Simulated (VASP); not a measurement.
VASP runs on GePd (space group Pnma) share one base input (PBEsol GGA, plane waves, VASP's PBE PAW potentials (set 64)) and change the settings named in each case.

### INCAR
```
SYSTEM = GePd
PREC = Accurate
ENCUT = 300
EDIFF = 1E-6
NELM = 100
ALGO = Normal
LREAL = .FALSE.
LASPH = .TRUE.
ISMEAR = 0
SIGMA = 0.272
GGA = PS
LMAXMIX = 4
LWAVE = .FALSE.
LCHARG = .FALSE.
ISIF = 2
```

POSCAR:
```
GePd
1.0
  5.7835700000   0.0000000000   0.0000000000
  0.0000000000   3.5492600000   0.0000000000
  0.0000000000   0.0000000000   6.2961500000
Ge Pd
4 4
Cart
  4.7112961220   2.6619450000   3.6379784315
  1.0722738780   0.8873150000   2.6581715685
  3.9640588780   0.8873150000   0.4899034315
  1.8195111220   2.6619450000   5.8062465685
  5.7617081054   2.6619450000   1.2025016885
  0.0218618946   0.8873150000   5.0936483115
  2.9136468946   0.8873150000   4.3505766885
  2.8699231054   2.6619450000   1.9455733115
```

File KPOINTS:
```
Regular mesh
0
gamma
 3 5 3
0 0 0
```

POTCAR, in this order: Ge_d Pd (PBE.64 set). Program: vasp_std.

| change | E(σ→0) (eV/atom) | pressure (GPa) | largest force (eV/Å) | −TS (eV) |
|---|---|---|---|---|
| base run | -5.9614 | -3.68 | 0.107 | -0.0644 |
| GGA removed, POTCAR Ge_d Pd (LDA.64 set) | -6.3518 | -7.13 | 0.176 | -0.0646 |
| GGA_COMPAT = .FALSE., LNONCOLLINEAR = .TRUE., LSORBIT = .TRUE., MAGMOM = 0.0 0.0 0.0 0.0 0.0 0.0 0.0 0.0 0.0 0.0 0.0 0.0 0.0 0.0 0.0 0.0 0.0 0.0 0.0 0.0 0.0 0.0 0.0 0.0, program vasp_ncl | -5.9821 | -3.70 | 0.107 | -0.0651 |
| KPOINTS 2×3×2 Γ-centred mesh | -5.9500 | -4.02 | 0.231 | -0.1046 |
 Energies of different potentials or functionals have different zeros.  At 300 eV the pressure can carry a Pulay error.

Left out are runs that ran out of time, are held back, or changed the cell or the kind of run, fixed moments of cells without a moment, rows past the twelfth, gaps on odd meshes, pressures of charged cells and columns that move by less than the noise.

The structure comes from a computed database's GePd entry (Pnma); how it stands against other phases isn't given here. The cell was not relaxed at this level, forces remain on its atoms.
